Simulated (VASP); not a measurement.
The cell holds one WSe$_{2}$ (2H layered) monolayer, with vacuum along c. Ionisation potential and electron affinity count from the cell's own band edges, surface states included.

Here is the system:

```
WSe2
1.0
    3.27153     0.00000     0.00000
   -1.63577     2.83323     0.00000
    0.00000     0.00000    19.75468
W Se
1 2
Direct
  0.66667   0.33333   0.50000
  0.33333   0.66667   0.58480
  0.33333   0.66667   0.41520
```

These are PBEsol GGA, VASP's PBE PAW potentials (set 64) (plane waves; VASP 6.6.1) values without spin–orbit coupling, which in WSe$_{2}$ would raise the valence band edge and lower the ionisation potential. PBEsol has no dispersion term, so it binds van der Waals layers far too weakly: the energy to cut the sheet from the bulk is rough and much too low. Numerical set-up: 400 eV cut-off, 12×12×1 Γ-centred mesh, Gaussian smearing of 0.050 eV, potentials W_sv Se.

Problem. Predict its energy to cut it from the bulk, per area, ionisation potential, electron affinity.

Solution. 
| Item | Result |
|---|---|
| energy to cut it from the bulk, per area | 4.4 meV/Å² |
| ionisation potential | 5.14 eV |
| electron affinity | 3.46 eV |

The cell is a sheet with vacuum, built from WSe2 (2H layered).
